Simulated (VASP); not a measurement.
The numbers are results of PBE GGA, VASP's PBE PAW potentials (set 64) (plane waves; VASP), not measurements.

Input for VASP

**POSCAR**
```
Y
1.0
  3.6425700000   0.0000000000   0.0000000000
 -1.8212850000   3.1545580000   0.0000000000
  0.0000000000   0.0000000000   5.8791600000
Y
2
Cartesian
  0.0011182690   2.1012258473   1.4819598612
  1.8201667310   1.0533321527   4.3972001388
```

**KPOINTS**
```
Automatic mesh
0
G
  6 6 3
```

INCAR:
```
! general
SYSTEM  = Y
PREC    = Accurate
ENCUT   = 300   ! plane-wave cut-off (eV)
LREAL   = .FALSE.   ! projection in real space or not
LASPH   = .TRUE.   ! aspherical one-centre terms

! electronic loop
EDIFF   = 1E-6   ! SCF stop (eV)
NELM    = 100   ! most electronic steps
ALGO    = Normal   ! blocked Davidson
LMAXMIX = 4   ! l cut-off of mixed one-centre charges

! smearing
ISMEAR  = 0   ! Gaussian
SIGMA   = 0.1

! functional
GGA     = PE   ! PBE

! spin
ISPIN   = 2   ! spin-polarised

! ions
ISIF    = 2   ! forces and stress, cell fixed

! output
LWAVE   = .FALSE.
LCHARG  = .FALSE.
LORBIT  = 11
```

POTCAR, in this order: Y_sv (PBE.64 set). Program: vasp_std. The INCAR's line for the spin-polarised start is left out here.

The resulting files:

**OUTCAR**
```
 ion  position               nearest neighbor table
   1  0.333  0.666  0.252-   2 3.59   2 3.59   2 3.60   2 3.63   2 3.63   2 3.64
   2  0.667  0.334  0.748-   1 3.59   1 3.59   1 3.60   1 3.63   1 3.63   1 3.64
  LATTYP: Found a hexagonal cell.
 ALAT       =     3.6425700000
 C/A-ratio  =     1.6140142811
 Subroutine PRICEL returns:
 Original cell was already a primitive cell.
 Subroutine GETGRP returns: Found  2 space group operations
The static configuration has the point symmetry S_2 .
The dynamic configuration has the point symmetry S_2 .
The overall configuration has the point symmetry S_2 .
 Subroutine INISYM returns: Found  2 space group operations
 Subroutine IBZKPT returns following result:
 Found     56 irreducible k-points:

 Following reciprocal coordinates:
            Coordinates               Weight
  0.000000  0.000000  0.000000      1.000000
  0.166667  0.000000  0.000000      2.000000
  0.000000  0.166667  0.000000      2.000000
 -0.166667  0.166667  0.000000      2.000000
  0.333333  0.000000  0.000000      2.000000
  0.000000  0.333333  0.000000      2.000000
 -0.333333  0.333333  0.000000      2.000000
...
```

OSZICAR:
```
...
DAV:  12    -0.128428755763E+02   -0.59215E-03   -0.45282E-04  5376   0.112E-01    0.346E-01
DAV:  13    -0.128433345913E+02   -0.45902E-03   -0.34701E-04  4168   0.678E-02    0.307E-01
DAV:  14    -0.128484944620E+02   -0.51599E-02   -0.17015E-02  3600   0.414E-01    0.959E-01
DAV:  15    -0.128437892949E+02    0.47052E-02   -0.14766E-02  3600   0.373E-01    0.569E-01
DAV:  16    -0.128416859096E+02    0.21034E-02   -0.68797E-03  3784   0.258E-01    0.762E-01
DAV:  17    -0.128395973639E+02    0.20885E-02   -0.37156E-03  4264   0.203E-01    0.926E-01
DAV:  18    -0.128129365413E+02    0.26661E-01   -0.63630E-02  3624   0.732E-01    0.330E+00
DAV:  19    -0.128370550500E+02   -0.24119E-01   -0.43201E-02  3608   0.587E-01    0.111E+00
DAV:  20    -0.128361175819E+02    0.93747E-03   -0.37268E-04  4392   0.859E-02    0.128E+00
DAV:  21    -0.128389099244E+02   -0.27923E-02   -0.23907E-03  3632   0.145E-01    0.864E-01
DAV:  22    -0.128414478235E+02   -0.25379E-02   -0.47222E-03  3720   0.208E-01    0.505E-01
DAV:  23    -0.128417531252E+02   -0.30530E-03   -0.16859E-04  5512   0.512E-02    0.494E-01
DAV:  24    -0.128429391521E+02   -0.11860E-02   -0.16571E-03  3656   0.130E-01    0.441E-01
DAV:  25    -0.128440737589E+02   -0.11346E-02   -0.16245E-03  3952   0.127E-01    0.505E-01
DAV:  26    -0.128444604687E+02   -0.38671E-03   -0.18717E-04  5728   0.456E-02    0.544E-01
DAV:  27    -0.128441567348E+02    0.30373E-03   -0.98218E-05  3664   0.312E-02    0.518E-01
DAV:  28    -0.128426053260E+02    0.15514E-02   -0.31485E-03  3640   0.170E-01    0.468E-01
DAV:  29    -0.128413567486E+02    0.12486E-02   -0.20174E-03  3936   0.142E-01    0.545E-01
DAV:  30    -0.128417799738E+02   -0.42323E-03   -0.21477E-04  3848   0.523E-02    0.503E-01
DAV:  31    -0.128420413550E+02   -0.26138E-03   -0.86750E-05  4096   0.299E-02    0.487E-01
DAV:  32    -0.128436021627E+02   -0.15608E-02   -0.30768E-03  3632   0.173E-01    0.489E-01
DAV:  33    -0.128436959314E+02   -0.93769E-04   -0.59053E-05  5592   0.359E-02    0.507E-01
DAV:  34    -0.128443661491E+02   -0.67022E-03   -0.47248E-04  3648   0.672E-02    0.559E-01
DAV:  35    -0.128435543580E+02    0.81179E-03   -0.71903E-04  3648   0.822E-02    0.505E-01
DAV:  36    -0.128423476071E+02    0.12068E-02   -0.19968E-03  3656   0.138E-01    0.500E-01
DAV:  37    -0.128420242009E+02    0.32341E-03   -0.17786E-04  5576   0.468E-02    0.509E-01
DAV:  38    -0.128425769204E+02   -0.55272E-03   -0.39480E-04  3648   0.629E-02    0.479E-01
DAV:  39    -0.128431901988E+02   -0.61328E-03   -0.50305E-04  3936   0.716E-02    0.485E-01
DAV:  40    -0.128425168469E+02    0.67335E-03   -0.60316E-04  3648   0.772E-02    0.492E-01
DAV:  41    -0.128405791370E+02    0.19377E-02   -0.39871E-03  3640   0.196E-01    0.670E-01
DAV:  42    -0.128379746077E+02    0.26045E-02   -0.33750E-03  3936   0.182E-01    0.102E+00
DAV:  43    -0.128253936125E+02    0.12581E-01   -0.17773E-02  3608   0.399E-01    0.241E+00
DAV:  44    -0.127540970608E+02    0.71297E-01   -0.12578E-01  3664   0.102E+00    0.540E+00
DAV:  45    -0.127215750252E+02    0.32522E-01   -0.17350E-02  4824   0.410E-01    0.641E+00
DAV:  46    -0.127358211772E+02   -0.14246E-01   -0.17807E-03  4088   0.161E-01    0.594E+00
DAV:  47    -0.127202425330E+02    0.15579E-01   -0.27189E-03  3640   0.156E-01    0.643E+00
DAV:  48    -0.127092615134E+02    0.10981E-01   -0.15468E-03  4104   0.127E-01    0.679E+00
DAV:  49    -0.126702706195E+02    0.38991E-01   -0.13798E-02  3608   0.514E-01    0.858E+00
DAV:  50    -0.127906177615E+02   -0.12035E+00   -0.11392E-01  3584   0.113E+00    0.422E+00
DAV:  51    -0.126738379932E+02    0.11678E+00   -0.11479E-01  3584   0.111E+00    0.828E+00
DAV:  52    -0.127935180547E+02   -0.11968E+00   -0.11524E-01  3584   0.108E+00    0.413E+00
DAV:  53    -0.127319537189E+02    0.61564E-01   -0.51695E-02  3584   0.693E-01    0.625E+00
DAV:  54    -0.127542156386E+02   -0.22262E-01   -0.42088E-03  3600   0.222E-01    0.548E+00
DAV:  55    -0.127676660767E+02   -0.13450E-01   -0.24563E-03  4144   0.160E-01    0.505E+00
DAV:  56    -0.128237741336E+02   -0.56108E-01   -0.74959E-02  3584   0.794E-01    0.275E+00
DAV:  57    -0.128508838950E+02   -0.27110E-01   -0.22220E-01  3656   0.143E+00    0.155E+00
DAV:  58    -0.128553751487E+02   -0.44913E-02   -0.17668E-01  4112   0.133E+00    0.257E+00
DAV:  59    -0.128559330030E+02   -0.55785E-03   -0.26407E-03  5392   0.257E-01    0.253E+00
DAV:  60    -0.128612277841E+02   -0.52948E-02   -0.60992E-03  3584   0.245E-01    0.192E+00
DAV:  61    -0.128630356812E+02   -0.18079E-02   -0.28868E-03  3840   0.179E-01    0.169E+00
DAV:  62    -0.128622444733E+02    0.79121E-03   -0.55312E-04  3648   0.894E-02    0.189E+00
DAV:  63    -0.128585066516E+02    0.37378E-02   -0.53102E-03  3608   0.226E-01    0.238E+00
DAV:  64    -0.128542056661E+02    0.43010E-02   -0.32793E-03  3968   0.184E-01    0.287E+00
DAV:  65    -0.128494970779E+02    0.47086E-02   -0.35607E-03  3776   0.190E-01    0.347E+00
DAV:  66    -0.128510362535E+02   -0.15392E-02   -0.57315E-04  3776   0.868E-02    0.325E+00
DAV:  67    -0.128571146791E+02   -0.60784E-02   -0.59126E-03  3608   0.243E-01    0.258E+00
DAV:  68    -0.128601346181E+02   -0.30199E-02   -0.19775E-03  4152   0.150E-01    0.226E+00
DAV:  69    -0.128633228488E+02   -0.31882E-02   -0.92895E-03  3608   0.304E-01    0.181E+00
DAV:  70    -0.128627303114E+02    0.59254E-03   -0.12587E-03  3624   0.125E-01    0.203E+00
DAV:  71    -0.128388305120E+02    0.23900E-01   -0.34700E-01  3584   0.182E+00    0.118E+00
DAV:  72    -0.128442437921E+02   -0.54133E-02   -0.28460E-02  3824   0.573E-01    0.725E-01
DAV:  73    -0.128250475430E+02    0.19196E-01   -0.10425E-01  3752   0.968E-01    0.260E+00
DAV:  74    -0.128225991884E+02    0.24484E-02   -0.20848E-03  5840   0.196E-01    0.277E+00
DAV:  75    -0.128216302646E+02    0.96892E-03   -0.73406E-05  4112   0.306E-02    0.286E+00
DAV:  76    -0.128624446350E+02   -0.40814E-01   -0.41560E-01  3584   0.205E+00    0.154E+00
DAV:  77    -0.128624192054E+02    0.25430E-04   -0.77531E-03  5192   0.412E-01    0.179E+00
DAV:  78    -0.128634275026E+02   -0.10083E-02   -0.26745E-03  4448   0.161E-01    0.177E+00
DAV:  79    -0.128628991000E+02    0.52840E-03   -0.11626E-03  3648   0.108E-01    0.181E+00
DAV:  80    -0.128627421613E+02    0.15694E-03   -0.62973E-05  4632   0.331E-02    0.184E+00
DAV:  81    -0.128490914197E+02    0.13651E-01   -0.45934E-02  3584   0.660E-01    0.139E+00
DAV:  82    -0.128556588725E+02   -0.65675E-02   -0.99307E-03  3584   0.314E-01    0.170E+00
DAV:  83    -0.128554325021E+02    0.22637E-03   -0.59563E-05  5072   0.394E-02    0.169E+00
DAV:  84    -0.128556498242E+02   -0.21732E-03   -0.95784E-06  3120   0.106E-02    0.170E+00
DAV:  85    -0.128571961708E+02   -0.15463E-02   -0.44375E-04  3616   0.669E-02    0.173E+00
DAV:  86    -0.128558214645E+02    0.13747E-02   -0.27967E-04  3600   0.567E-02    0.169E+00
DAV:  87    -0.128556117586E+02    0.20971E-03   -0.14332E-05  3664   0.175E-02    0.166E+00
DAV:  88    -0.128549734712E+02    0.63829E-03   -0.45954E-05  3744   0.287E-02    0.161E+00
DAV:  89    -0.128557331915E+02   -0.75972E-03   -0.18773E-04  3624   0.413E-02    0.160E+00
DAV:  90    -0.128562139246E+02   -0.48073E-03   -0.62636E-05  4112   0.231E-02    0.160E+00
DAV:  91    -0.128563806827E+02   -0.16676E-03   -0.20645E-05  4744   0.237E-02    0.161E+00
DAV:  92    -0.128563027439E+02    0.77939E-04   -0.96362E-06  2888   0.109E-02    0.162E+00
DAV:  93    -0.128564500410E+02   -0.14730E-03   -0.98834E-06  2760   0.901E-03    0.161E+00
DAV:  94    -0.128566151007E+02   -0.16506E-03   -0.46488E-06  2912   0.772E-03    0.162E+00
DAV:  95    -0.128566127605E+02    0.23403E-05   -0.86922E-08  1912   0.228E-03    0.162E+00
DAV:  96    -0.128567988668E+02   -0.18611E-03   -0.66417E-05  4208   0.317E-02    0.164E+00
DAV:  97    -0.128565428911E+02    0.25598E-03   -0.61810E-06  2984   0.124E-02    0.163E+00
DAV:  98    -0.128563740967E+02    0.16879E-03   -0.31193E-06  2928   0.863E-03    0.163E+00
DAV:  99    -0.128560390990E+02    0.33500E-03   -0.14984E-05  2784   0.140E-02    0.162E+00
DAV: 100    -0.128559562264E+02    0.82873E-04   -0.12215E-06  2608   0.637E-03
   1 F= -.12855956E+02 E0= -.12845746E+02  d E =-.204196E-01  mag=     0.3966
```

### OUTCAR
```
------------------------ aborting loop EDIFF was not reached (unconverged)  ----------------------------
  FORCE on cell =-STRESS in cart. coord.  units (eV):
  Direction    XX          YY          ZZ          XY          YZ          ZX
  --------------------------------------------------------------------------------------
  Total       -0.3655780     -0.3733302     -1.1939622     -0.0024126     -0.0007014      0.0004334
  in kB       -8.6701961     -8.8540499    -28.3164920     -0.0572181     -0.0166352      0.0102788
  external PRESSURE =     -15.2802460 kB  Pullay stress =       0.0000000 kB
  volume of cell :       67.56
      direct lattice vectors                 reciprocal lattice vectors
     3.642570000  0.000000000  0.000000000     0.274531443  0.158500811  0.000000000
    -1.821285000  3.154558000  0.000000000     0.000000000  0.317001621  0.000000000
     0.000000000  0.000000000  5.879160000     0.000000000  0.000000000  0.170092326
 POSITION                                       TOTAL-FORCE (eV/Angst)
 -----------------------------------------------------------------------------------
      0.00112      2.10123      1.48196        -0.001871      0.003015     -0.065675
      1.82017      1.05333      4.39720         0.001871     -0.003015      0.065675
 -----------------------------------------------------------------------------------
    total drift:                                0.000000     -0.000000      0.000000
  FREE ENERGIE OF THE ION-ELECTRON SYSTEM (eV)
  ---------------------------------------------------
  free  energy   TOTEN  =       -12.8559562264 eV

  energy  without entropy=      -12.8355366000  energy(sigma->0) =      -12.84574641

 total charge

# of ion       s       p       d       f       tot
--------------------------------------------------
    1        2.274   6.205   0.904   0.006   9.389
    2        2.274   6.205   0.904   0.006   9.389
--------------------------------------------------
tot          4.549  12.409   1.809   0.012  18.779

 magnetization (x)

# of ion       s       p       d       f       tot
--------------------------------------------------
    1       -0.000   0.027   0.052   0.001   0.080
    2       -0.000   0.027   0.052   0.001   0.080
--------------------------------------------------
tot         -0.000   0.055   0.104   0.001   0.160
```
(Selected blocks of OUTCAR.)

stdout:
```
...
DAV:  81    -0.128490914197E+02    0.13651E-01   -0.45934E-02  3584   0.660E-01    0.139E+00
DAV:  82    -0.128556588725E+02   -0.65675E-02   -0.99307E-03  3584   0.314E-01    0.170E+00
DAV:  83    -0.128554325021E+02    0.22637E-03   -0.59563E-05  5072   0.394E-02    0.169E+00
DAV:  84    -0.128556498242E+02   -0.21732E-03   -0.95784E-06  3120   0.106E-02    0.170E+00
DAV:  85    -0.128571961708E+02   -0.15463E-02   -0.44375E-04  3616   0.669E-02    0.173E+00
DAV:  86    -0.128558214645E+02    0.13747E-02   -0.27967E-04  3600   0.567E-02    0.169E+00
DAV:  87    -0.128556117586E+02    0.20971E-03   -0.14332E-05  3664   0.175E-02    0.166E+00
DAV:  88    -0.128549734712E+02    0.63829E-03   -0.45954E-05  3744   0.287E-02    0.161E+00
DAV:  89    -0.128557331915E+02   -0.75972E-03   -0.18773E-04  3624   0.413E-02    0.160E+00
DAV:  90    -0.128562139246E+02   -0.48073E-03   -0.62636E-05  4112   0.231E-02    0.160E+00
DAV:  91    -0.128563806827E+02   -0.16676E-03   -0.20645E-05  4744   0.237E-02    0.161E+00
DAV:  92    -0.128563027439E+02    0.77939E-04   -0.96362E-06  2888   0.109E-02    0.162E+00
DAV:  93    -0.128564500410E+02   -0.14730E-03   -0.98834E-06  2760   0.901E-03    0.161E+00
DAV:  94    -0.128566151007E+02   -0.16506E-03   -0.46488E-06  2912   0.772E-03    0.162E+00
DAV:  95    -0.128566127605E+02    0.23403E-05   -0.86922E-08  1912   0.228E-03    0.162E+00
DAV:  96    -0.128567988668E+02   -0.18611E-03   -0.66417E-05  4208   0.317E-02    0.164E+00
DAV:  97    -0.128565428911E+02    0.25598E-03   -0.61810E-06  2984   0.124E-02    0.163E+00
DAV:  98    -0.128563740967E+02    0.16879E-03   -0.31193E-06  2928   0.863E-03    0.163E+00
DAV:  99    -0.128560390990E+02    0.33500E-03   -0.14984E-05  2784   0.140E-02    0.162E+00
DAV: 100    -0.128559562264E+02    0.82873E-04   -0.12215E-06  2608   0.637E-03

 -----------------------------------------------------------------------------
|                                                                             |
|           W    W    AA    RRRRR   N    N  II  N    N   GGGG   !!!           |
|           W    W   A  A   R    R  NN   N  II  NN   N  G    G  !!!           |
|           W    W  A    A  R    R  N N  N  II  N N  N  G       !!!           |
|           W WW W  AAAAAA  RRRRR   N  N N  II  N  N N  G  GGG   !            |
|           WW  WW  A    A  R   R   N   NN  II  N   NN  G    G                |
|           W    W  A    A  R    R  N    N  II  N    N   GGGG   !!!           |
|                                                                             |
|     The electronic self-consistency was not achieved in the given           |
|     number of steps (NELM). The forces and other quantities evaluated       |
|     might not be reliable so examine the results carefully. If you find     |
|     spurious results, we suggest increasing NELM, if you were close to      |
|     convergence or switching to a different ALGO or adjusting the           |
|     density mixing parameters otherwise.                                    |
|                                                                             |
 -----------------------------------------------------------------------------

   1 F= -.12855956E+02 E0= -.12845746E+02  d E =-.204196E-01  mag=     0.3966
```

The run did not converge; its last values are not results.

At this cut-off the stress carries a Pulay error, which pulls relaxed volumes low. The run has a spin-polarised start.

The structure comes from a computed database's Y entry; how it stands against other phases isn't given here. The cell was not relaxed at this level, atoms are displaced from their ideal sites. The k-mesh is coarse (spacing up to 0.36 per Å, 2π included), so the numbers may not be converged in it.
